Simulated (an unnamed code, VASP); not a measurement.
## W2O5F (WO2.55F0.45, cubic ReO3-type perovskite): VASP beside the unnamed code

One calculation is typed for both programs; each brings its own data sets. How far apart do they land? The cell is invented: As first built, before any earlier steps moved the atoms or strained the cell (in the runner's words): 2x2x2 conventional cells of the WO3 type (32 atoms: 20 O, 4 F, 8 W); O/F share their sites, the best of 600 random draws by like-pair counts in two shells; start lattice of WO3; atoms moved at random by 0.02 A. It may not be a known or stable phase. Of the first pair: The structure shown is the start of the unnamed-code relaxation below; VASP solves that cell, so the two are compared at the walk's first step.

Main program and level: unnamed code; plane waves, with VASP 6.6.1 beside it; PBEsol.

**1. The structure**

The cell holds 32 atoms: 20 O, 4 F and 8 W. Its edges and angles: a = 7.612 Å, b = 7.612 Å, c = 7.612 Å, α = 90.0°, β = 90.0°, γ = 90.0°. It derives from WO3 (WO3 type, space group 221), repeated 2×2×2. As first built, before any earlier steps moved the atoms or strained the cell (in the runner's words): 2x2x2 conventional cells of the WO3 type (32 atoms: 20 O, 4 F, 8 W); O/F share their sites, the best of 600 random draws by like-pair counts in two shells; start lattice of WO3; atoms moved at random by 0.02 A.

**2. The unnamed code: relaxation, PBEsol**

The unnamed code runs on its default PAW (the set named soft_2) files.

The two programs are compared at the cell with which this relaxation starts, whose forces are those of its first step.

input.yaml

```yaml
crystal:
  lattice:
    - [7.61241, 0.0, 0.0]
    - [0.0, 7.61241, 0.0]
    - [0.0, 0.0, 7.61241]
  atoms:
    - { symbol: O, position: [0.00048, 0.00244, 0.24939] }
    - { symbol: O, position: [0.99646, 0.24851, 0.00245] }
    - { symbol: O, position: [0.2508, 0.99933, 0.99976] }
    - { symbol: O, position: [0.00529, 0.99286, 0.74652] }
    - { symbol: O, position: [0.00286, 0.25171, 0.50107] }
    - { symbol: O, position: [0.24776, 0.00241, 0.49783] }
    - { symbol: O, position: [0.99839, 0.49752, 0.25143] }
    - { symbol: O, position: [0.99663, 0.75142, 0.99843] }
    - { symbol: O, position: [0.0017, 0.49871, 0.75431] }
    - { symbol: O, position: [0.99911, 0.7496, 0.49846] }
    - { symbol: O, position: [0.24837, 0.49973, 0.50032] }
    - { symbol: O, position: [0.49562, 0.24795, 0.00016] }
    - { symbol: O, position: [0.74782, 0.99977, 0.00211] }
    - { symbol: O, position: [0.50229, 0.25319, 0.50141] }
    - { symbol: O, position: [0.75362, 0.99558, 0.49822] }
    - { symbol: O, position: [0.49731, 0.49832, 0.25186] }
    - { symbol: O, position: [0.74967, 0.49469, 0.00492] }
    - { symbol: O, position: [0.50228, 0.50009, 0.74861] }
    - { symbol: O, position: [0.49736, 0.74691, 0.49674] }
    - { symbol: O, position: [0.75173, 0.49574, 0.50154] }
    - { symbol: F, position: [0.25324, 0.49971, 0.00313] }
    - { symbol: F, position: [0.50179, 0.99993, 0.24986] }
    - { symbol: F, position: [0.50453, 0.00477, 0.7466] }
    - { symbol: F, position: [0.50031, 0.74571, 0.99892] }
    - { symbol: W, position: [0.00334, 0.00052, 0.99807] }
    - { symbol: W, position: [0.00205, 0.00187, 0.50166] }
    - { symbol: W, position: [0.00259, 0.50072, 0.00069] }
    - { symbol: W, position: [0.00137, 0.50175, 0.50656] }
    - { symbol: W, position: [0.4971, 0.99743, 0.99745] }
    - { symbol: W, position: [0.49501, 0.99722, 0.49668] }
    - { symbol: W, position: [0.50183, 0.50235, 0.99603] }
    - { symbol: W, position: [0.49943, 0.49614, 0.49776] }
kpoints:
  mp_grid: { grid: [3, 3, 3] }
hamiltonian:
  xc: pbesol
scf:
  occupations: { method: methfessel_paxton, width: 0.15 }
output:
  forces: true
  stress: true
relax:
  f_tol: 0.02
  max_steps: 45
  cell: { stress_tol: 0.1 }
```

Launch:

```sh
$ dft run input.yaml --threads 4 --pin off --max-ram 15360MiB --backend cpu --events-out ev --progress --plain --runs-dir out
```

Numbers of over 12 decimals in the logs are rounded to 6 here.

What it wrote:

```text
The last accepted step is kept in <dir> (removed where the run ends without a failure and the disk answers)
Engine: dft, x86_64-unknown-linux-gnu
Pseudopotentials: kind: paw
Pseudopotential: O, paw, valence charge 6, recommended cutoff 420 eV (normal), O.paw
Pseudopotential: F, paw, valence charge 7, recommended cutoff 420 eV (normal), F.paw
Pseudopotential: W, paw, valence charge 14, recommended cutoff 420 eV (normal), W.paw
Functional definition: PBEsol
  exchange = pbesol_x
  correlation = pbesol_c
Crystal: 32 atoms, lattice volume = 441.130 Å³
Basis set: ecut = 420 eV, 8601 PW (Γ), exchange–correlation on 108×108×108 points (8 copies of the dense FFT grid, shifted against one another)
Bands: 162, of which v1, the nominal top of the filled ones, is band 130 counted from 1 (129 counted from 0)
Symmetry: 1 space group operations
Space group: P1 (ITA 1), of the structure as read, at distance tolerance 7.6e-5 Å
k-points: 14 of 27 (time reversal used)
Non-local potential: O, projectors of the file, l = 0: 2, l = 1: 2, l = 2: 1
Non-local potential: F, projectors of the file, l = 0: 2, l = 1: 2, l = 2: 1
Non-local potential: W, projectors of the file, l = 0: 3, l = 1: 2, l = 2: 2, l = 3: 1
PAW form: soft (Blöchl's): semilocal exchange-correlation on the pseudo side does not see the compensation charge
PAW frozen core: O, regenerated for the run's functional, and the local potential with it (the file was generated under x = pbe(κ = 0.804, μ = 0.219515), c = pbe(β = 0.066725))
PAW frozen core: F, regenerated for the run's functional, and the local potential with it (the file was generated under x = pbe(κ = 0.804, μ = 0.219515), c = pbe(β = 0.066725))
PAW frozen core: W, regenerated for the run's functional, and the local potential with it (the file was generated under x = pbe(κ = 0.804, μ = 0.219515), c = pbe(β = 0.066725))
PAW one-centre angular grid: O, 110 points (default); XC on 64 Gauss nodes
PAW one-centre angular grid: F, 110 points (default); XC on 64 Gauss nodes
PAW one-centre angular grid: W, 590 points (default); XC on 64 Gauss nodes
Initial density: superposition of atomic densities (neutral atoms: chi_scale 0, normalization atom), corrected by the library's trained network
Initial wavefunctions: pseudopotential atomic-orbital guess
Functional: x = pbesol(κ = 0.804, μ = 0.123457), c = pbesol(β = 0.046)
SCF iter   1: F=—  HF=-96478.860712 eV  |F-HF|=—  |Δ(HF+E_count)|=         —  Δρ=2.44e-2  dr2=2.77e0  ethr=1.77e-3  ⟨swp⟩=5.5  Hψ=8261  notcnv=0  defer=47
preconditioner: auto → LDOS  [insulator: Δε(μ)=0.200 eV  Ē_g=11.888 eV  σ=0.150 eV  W_gap=0.70  n_scr=122 (ndim 8)  ℏωp=24.8 eV  f_vac=0.209  D(μ)=7.50/eV (n_scr^D=32)  ε∞_Penn≈5.3  β→1.0]
SCF iter   2: F=—  HF=-96480.147467 eV  |F-HF|=—  |Δ(HF+E_count)|=    1.29e0  S|Δr|=    0.00e0  Δρ=4.47e-2  dr2=8.38e0  ethr=1.07e-3  ⟨swp⟩=2.8  Hψ=4096  notcnv=0  defer=300  recentre
SCF iter   3: F=—  HF=-96478.353694 eV  |F-HF|=—  |Δ(HF+E_count)|=    1.79e0  S|Δr|=    0.00e0  Δρ=7.61e-3  dr2=2.45e-1  ethr=1.07e-3  ⟨swp⟩=2.2  Hψ=4045  notcnv=0  defer=291
SCF iter   4: F=—  HF=-96478.325719 eV  |F-HF|=—  |Δ(HF+E_count)|=   2.80e-2  S|Δr|=    0.00e0  Δρ=4.29e-3  dr2=8.62e-2  ethr=9.43e-5  ⟨swp⟩=2.1  Hψ=3470  notcnv=0  defer=292
SCF iter   5: F=—  HF=-96478.313405 eV  |F-HF|=—  |Δ(HF+E_count)|=   1.23e-2  S|Δr|=    0.00e0  Δρ=1.68e-3  dr2=1.47e-2  ethr=3.32e-5  ⟨swp⟩=2.0  Hψ=3561  notcnv=0  defer=295
SCF iter   6: F=—  HF=-96478.313330 eV  |F-HF|=—  |Δ(HF+E_count)|=   7.54e-5  S|Δr|=    0.00e0  Δρ=1.10e-3  dr2=6.98e-3  ethr=5.65e-6  ⟨swp⟩=2.0  Hψ=3119  notcnv=0  defer=295
SCF iter   7: F=—  HF=-96478.312816 eV  |F-HF|=—  |Δ(HF+E_count)|=   5.14e-4  S|Δr|=    0.00e0  Δρ=5.80e-4  dr2=2.11e-3  ethr=2.68e-6  ⟨swp⟩=2.0  Hψ=3103  notcnv=0  defer=295
SCF iter   8: F=—  HF=-96478.312795 eV  |F-HF|=—  |Δ(HF+E_count)|=   2.07e-5  S|Δr|=    0.00e0  Δρ=3.59e-4  dr2=9.19e-4  ethr=8.12e-7  ⟨swp⟩=2.0  Hψ=2813  notcnv=0  defer=295
SCF iter   9: F=—  HF=-96478.312764 eV  |F-HF|=—  |Δ(HF+E_count)|=   3.09e-5  S|Δr|=    0.00e0  Δρ=1.84e-4  dr2=2.62e-4  ethr=3.53e-7  ⟨swp⟩=2.0  Hψ=2752  notcnv=0  defer=295
SCF iter  10: F=—  HF=-96478.312753 eV  |F-HF|=—  |Δ(HF+E_count)|=   1.09e-5  S|Δr|=    0.00e0  Δρ=1.02e-4  dr2=7.65e-5  ethr=1.01e-7  ⟨swp⟩=2.0  Hψ=2979  notcnv=0  defer=295
[...]
SCF iter  13: F=—  HF=-96478.310227 eV  |F-HF|=—  |Δ(HF+E_count)|=   1.25e-7  S|Δr|=    0.00e0  Δρ=1.89e-5  dr2=2.64e-6  ethr=2.71e-9  ⟨swp⟩=2.0  Hψ=2902  notcnv=0  defer=299
[...]
Initial wavefunctions: pseudopotential atomic-orbital guess (no wavefunctions were taken with the density)
iter 1 solved again at ethr=7.55e-8 eV; its pass at ethr=3.10e-3 eV (dr2=1.96e-4 eV) is discarded
SCF iter   1: F=—  HF=-96480.343552 eV  |F-HF|=—  |Δ(HF+E_count)|=         —  Δρ=1.10e-4  dr2=3.61e-6  ethr=7.55e-8  ⟨swp⟩=4.0  Hψ=15943  notcnv=0
preconditioner: auto → LDOS  [insulator: Δε(μ)=0.127 eV  Ē_g=11.979 eV  σ=0.150 eV  W_gap=0.57  n_scr=122 (ndim 8)  ℏωp=24.7 eV  f_vac=0.205  D(μ)=9.22/eV (n_scr^D=56)  ε∞_Penn≈5.2  β→1.0]
SCF iter   2: F=—  HF=-96480.345371 eV  |F-HF|=—  |Δ(HF+E_count)|=   1.82e-3  S|Δr|=    0.00e0  Δρ=3.83e-5  dr2=4.13e-6  ethr=1.39e-9  ⟨swp⟩=3.0  Hψ=4369  notcnv=0
[...]
SCF converged after 8 iterations
Stability not checked: this state was not tested for a lower state beside it, because cold or Methfessel-Paxton smearing, or corrected tetrahedra, fill the levels in a way that the test cannot read (fill_not_monotonic; see scf.lower_state_search)
Free energy (F): -96480.345370 eV
Harris-Foulkes:  -96480.345370 eV  (|F-HF|=7.71e-10)
Internal energy: -96480.339123 eV  (E = F + TS)
E sigma→0 (E₀):  -96480.343808 eV
Entropy (-TS):   -0.006247 eV (-0.195 meV/atom)
Fermi energy:    7.871058 eV
Step filling:    the computed levels leave a gap of 0.0220 eV = 0.1 smearing widths at the electron count; against every level under it full and every level over it empty, smearing changes F+E_penalty+E_count by -10.070 meV and its σ→0 estimate by -8.508 meV
--- Per-component energies (eV) ---
  E_band       = -2882.775547
  E_kinetic    = 7884.309766
  E_local      = -22766.444139  (includes V_loc(G=0)·N_el)
  E_nonlocal   = 1268.293614
  E_hartree    = 8431.354479
  E_xc         = -3864.740467
  E_vxc        = -4145.379229  (∫ρ·V_xc dr)
  E_paw        = -71304.789955  (= ΣΔE_a)
  E_vpaw       = -1986.320951  (= ΣTr[D̂ρ^β])
  E_aug_tail   = 0.056864  (compensation charges beyond the density's cutoff)
  E_ewald      = -16131.029151
  E_core_change = 2.649866  (= ΣΔE_core)
  E_smearing   = -0.006247  (= −TS)
  E_closure    = 0.000000  (closes the sum)
  Σ components = -96480.345370   (vs F -96480.345370, Δ=0.00e0)
--- Forces (eV/Å), atoms counted from 1 ---
  atom   1  O      0.00061566     0.00174118     0.00952802
  atom   2  O      0.00434175     0.00926611     0.00011779
  atom   3  O      0.00379491     0.00566168     0.01290476
  atom   4  O      0.00007629     0.00135481     0.00073792
  atom   5  O      0.00075692    -0.00032276     0.00138205
  atom   6  O      0.00047123    -0.00120487     0.00157914
  atom   7  O     -0.00240571    -0.00066136     0.00676460
  atom   8  O      0.00447008     0.00897318    -0.00292976
  atom   9  O     -0.00043584     0.00129663    -0.00835501
  atom  10  O      0.00004141    -0.00801185     0.00029540
  atom  11  O      0.00297825     0.00119752     0.00107058
  atom  12  O     -0.00393654     0.00094989    -0.00032652
  atom  13  O     -0.00155260     0.00617168     0.00547907
  atom  14  O      0.00089810    -0.00161926     0.00285346
  atom  15  O      0.00046823     0.00018862     0.00950526
  atom  16  O     -0.00385417    -0.00155210    -0.00023577
  atom  17  O     -0.00604116    -0.00128638    -0.00346193
  atom  18  O      0.00054259    -0.00293024    -0.00246325
  atom  19  O      0.00048467    -0.00212771     0.00003575
  atom  20  O      0.00003996     0.00128979     0.00193085
  atom  21  F      0.00783198     0.00537280     0.00176073
  atom  22  F     -0.00214705     0.00180776    -0.00619485
  atom  23  F     -0.00027701     0.00254481    -0.00443282
  atom  24  F      0.00023587     0.00261883    -0.00021641
  atom  25  W      0.00668084    -0.00567040    -0.00810892
  atom  26  W     -0.00406414    -0.00063777    -0.00877749
  atom  27  W     -0.00225922    -0.01540917    -0.00213943
  atom  28  W     -0.00328033     0.00274817    -0.00146453
  atom  29  W     -0.00282091    -0.00230337    -0.00568480
  atom  30  W     -0.00235147    -0.00475880    -0.00263125
  atom  31  W     -0.00032592    -0.00641829     0.00072076
  atom  32  W      0.00104583     0.00173128     0.00077867
  max |Σ_I F_I| component: 2.25e-5 eV/Å
--- Stress (GPa, compression-positive) ---
        0.041918      -0.007071      -0.008641
       -0.007071       0.012345       0.004705
       -0.008641       0.004705       0.058710
  P = ⅓ Tr σ = 0.0377 GPa (0.377 kbar)
--- Relaxed structure (11 steps of the walk, 11 accepted, 1 SCFs on fresh bases) ---
  F+E_penalty+E_count = -96480.34537027 eV   max|allowed force component| = 1.541e-2 eV/Å   (the final SCF, on the basis selected at the relaxed cell)
  cell:  # Å, volume = 443.7845 Å³
    - [7.634584, 0.00233385, -0.00264371]
    - [0.00233385, 7.606111, 0.00057037]
    - [-0.00264371, 0.00057037, 7.642303]
  atoms:
    - { symbol: O, position: [0.0053214, 0.00245129, 0.246671] }
    - { symbol: O, position: [1.004084, 0.248525, -0.00152093] }
    - { symbol: O, position: [0.258672, 0.993698, 0.993100] }
    - { symbol: O, position: [0.000833001, 0.997044, 0.747713] }
    - { symbol: O, position: [0.000155905, 0.251763, 0.503755] }
    - { symbol: O, position: [0.256235, 0.000534025, 0.498520] }
    - { symbol: O, position: [0.999859, 0.497193, 0.252522] }
    - { symbol: O, position: [0.998052, 0.746267, 1.003592] }
    - { symbol: O, position: [-0.00246327, 0.502989, 0.756384] }
    - { symbol: O, position: [0.998872, 0.751768, 0.499177] }
    - { symbol: O, position: [0.248389, 0.501302, 0.503620] }
    - { symbol: O, position: [0.499510, 0.247403, -0.030908] }
    - { symbol: O, position: [0.745519, 0.999272, -0.00180638] }
    - { symbol: O, position: [0.498966, 0.245659, 0.523788] }
    - { symbol: O, position: [0.748108, 1.001420, 0.493356] }
    - { symbol: O, position: [0.495298, 0.473888, 0.245842] }
    - { symbol: O, position: [0.749283, 0.493021, 0.00464313] }
    - { symbol: O, position: [0.498370, 0.521860, 0.753860] }
    - { symbol: O, position: [0.499394, 0.752270, 0.472150] }
    - { symbol: O, position: [0.746213, 0.500777, 0.502102] }
    - { symbol: F, position: [0.252543, 0.503650, 0.000740876] }
    - { symbol: F, position: [0.498470, 1.041460, 0.247068] }
    - { symbol: F, position: [0.506813, -0.047076, 0.749360] }
    - { symbol: F, position: [0.503698, 0.749227, 1.037478] }
    - { symbol: W, position: [0.00195446, -0.00542719, 0.992092] }
    - { symbol: W, position: [0.00592282, 0.00859544, 0.492078] }
    - { symbol: W, position: [-0.009069, 0.495289, 0.013380] }
    - { symbol: W, position: [-0.010208, 0.508699, 0.514155] }
    - { symbol: W, position: [0.501609, 1.010007, 0.996076] }
    - { symbol: W, position: [0.504999, 0.997015, 0.497755] }
    - { symbol: W, position: [0.513135, 0.487211, 0.995997] }
    - { symbol: W, position: [0.489602, 0.496845, 0.496208] }
```

Wall time 5.1 min (4 threads of Intel Xeon Platinum 8559C (Emerald Rapids), shared host); peak memory 2 GiB.

**3. VASP: single point, PBEsol, start cell, pair 1**

The same cell, functional, mesh and smearing now go to VASP, with its own data sets.

Lines of VASP's logs that name or quote its potential files are left out.

INCAR

```
SYSTEM = W2O5F
PREC = Accurate
ENCUT = 520
EDIFF = 1E-06
NELM = 120
ISMEAR = 1
SIGMA = 0.15
LREAL = Auto
ALGO = Normal
GGA = PS
NBANDS = 120
LASPH = .TRUE.
LORBIT = 11
LWAVE = .FALSE.
LCHARG = .FALSE.
ISIF = 2
GGA_COMPAT = .FALSE.
KPAR = 4
```

POSCAR

```
W2O5F
1.0
    7.6124100000      0.0000000000      0.0000000000
    0.0000000000      7.6124100000      0.0000000000
    0.0000000000      0.0000000000      7.6124100000
O F W
20 4 8
Direct
    0.0004860484      0.0024433786      0.2493953952
    0.9964649828      0.2485152534      0.0024433786
    0.2508009947      0.9993287277      0.9997622304
    0.0052939871      0.9928655971      0.7465178570
    0.0028637449      0.2517074093      0.5010765316
    0.2477664761      0.0024039693      0.4978318299
    0.9983960402      0.4975165552      0.2514315440
    0.9966357566      0.7514177508      0.9984354495
    0.0016946013      0.4987119716      0.7543077685
    0.9991054081      0.7496049214      0.4984623792
    0.2483707525      0.4997366143      0.5003146178
    0.4956249072      0.2479503863      0.0001576373
    0.7478183650      0.9997753668      0.0021149675
    0.5022850845      0.2531918276      0.5014049427
    0.7536246734      0.9955848411      0.4982259232
    0.4973063721      0.4983178783      0.2518650467
    0.7496706037      0.4946922197      0.0049261666
    0.5022850845      0.5000912983      0.7486065517
    0.4973589179      0.7469119504      0.4967415050
    0.7517330254      0.4957431352      0.5015363072
    0.2532443733      0.4997103414      0.0031264737
    0.5017858996      0.9999330041      0.2498551707
    0.5045314165      0.0047685293      0.7465966757
    0.5003146178      0.7457165339      0.9989214979
    0.0033366569      0.0005254578      0.9980676290
    0.0020492853      0.0018653751      0.5016545352
    0.0025878795      0.5007218476      0.0006962315
    0.0013661902      0.5017464903      0.5065544289
    0.4970961890      0.9974239433      0.9974502162
    0.4950074943      0.9972137602      0.4966758228
    0.5018253089      0.5023507667      0.9960314802
    0.4994344761      0.4961372286      0.4977661476
```

KPOINTS

```
Automatic mesh
0
Gamma
3 3 3
0 0 0
```

PAW data sets: O, F and W (PBE family, release 64).

Launch:

```sh
$ mpirun -np 4 vasp_std
```

What it wrote:

```text
[banner, memory and clock lines left out]
running    4 mpi-ranks, on    1 nodes
[...]
|                                                                             |
|               ----> ADVICE to this user running VASP <----                  |
|                                                                             |
|     You enforced a specific xc type in the INCAR file but a different       |
|     [... a line on the potential file left out ...]
|     I HOPE YOU KNOW WHAT YOU ARE DOING!                                     |
|                                                                             |

 LDA part: xc-table for (Slater+PW92), standard interpolation
 POSCAR, INCAR and KPOINTS ok, starting setup
[...]
entering main loop
       N       E                     dE             d eps       ncg     rms          rms(c)
DAV:   1     0.141482109716E+04    0.14148E+04   -0.10423E+05  3408   0.153E+03
DAV:   2    -0.216374572133E+03   -0.16312E+04   -0.15825E+04  4296   0.400E+02
DAV:   3    -0.348731300622E+03   -0.13236E+03   -0.13091E+03  3856   0.117E+02
DAV:   4    -0.351952141933E+03   -0.32208E+01   -0.31957E+01  4208   0.194E+01
[...]
DAV:  19    -0.290234782211E+03   -0.14892E-05   -0.24231E-06  2368   0.591E-03    0.633E-03
DAV:  20    -0.290234783225E+03   -0.10138E-05   -0.12026E-06  2000   0.347E-03    0.338E-03
DAV:  21    -0.290234783385E+03   -0.15976E-06   -0.44779E-07  1952   0.253E-03
   1 F= -.29023478E+03 E0= -.29022914E+03  d E =-.169305E-01
```

Parts of OUTCAR (step 3):

```text
  Total        8.3337494      9.2929432     18.5546493      0.1976214      0.0343191     -0.2260591
  in kB       30.2680545     33.7518319     67.3902116      0.7177580      0.1246466     -0.8210434
  external PRESSURE =      43.8033660 kB  Pullay stress =       0.0000000 kB

 POSITION                                       TOTAL-FORCE (eV/Angst)
 -----------------------------------------------------------------------------------
      0.00370      0.01860      1.89850         0.218195     -0.121162     -0.325817
      7.58550      1.89180      0.01860         0.832549      0.673998     -0.383003
      1.90920      7.60730      7.61060         1.457015     -0.612958     -0.177675
      0.04030      7.55810      5.68280        -0.030630      0.330819      0.929987
      0.02180      1.91610      3.81440        -0.016720     -0.398269      0.251609
      1.88610      0.01830      3.78970         2.533860     -0.101284      0.006889
      7.60020      3.78730      1.91400         0.622123      0.193961     -0.965238
      7.58680      5.72010      7.60050         0.707571     -0.977540      0.044827
      0.01290      3.79640      5.74210         0.430660      0.101696      0.532569
      7.60560      5.70630      3.79450         0.225685     -0.094531      0.153979
      1.89070      3.80420      3.80860         0.613790      0.017183      0.207365
      3.77290      1.88750      0.00120        -0.271990     -0.165233     -0.207159
      5.69270      7.61070      0.01610        -1.381948     -0.531124     -0.350338
      3.82360      1.92740      3.81690        -0.252976     -2.567169     -0.138335
[...]
-----------------------------------------------------------------------------------
    total drift:                                0.017373      0.043186      0.007539

  FREE ENERGIE OF THE ION-ELECTRON SYSTEM (eV)
  ---------------------------------------------------
  free  energy   TOTEN  =      -290.2347833850 eV

  energy  without entropy=     -290.2178529146  energy(sigma->0) =     -290.22913989

[... 3 further parts left out ...]
[key lines of the parts left out:]
E-fermi :   2.2819
```

This run has no spin polarisation, so a moment on W, if there is one, isn't seen. The k-mesh is coarse for a metal. The data set W keeps the semicore shell frozen, which is cheaper and a little less accurate.

[end of part 1 of 2]

[Lines on the potential files, build, host, timing and source positions are cut from VASP's logs without a mark.]

[Logs are printed without paths, hosts, clocks, repeated set-up lines and the standing remarks that a program may print on its own settings, such as how far it seeks lower states.]

[Hosts, paths, dates, database ids (printed as entryN), source tags and the programs' standing remarks are cut or masked in the printed files.]

[VASP runs that did not converge can be left out without a line of their own.]
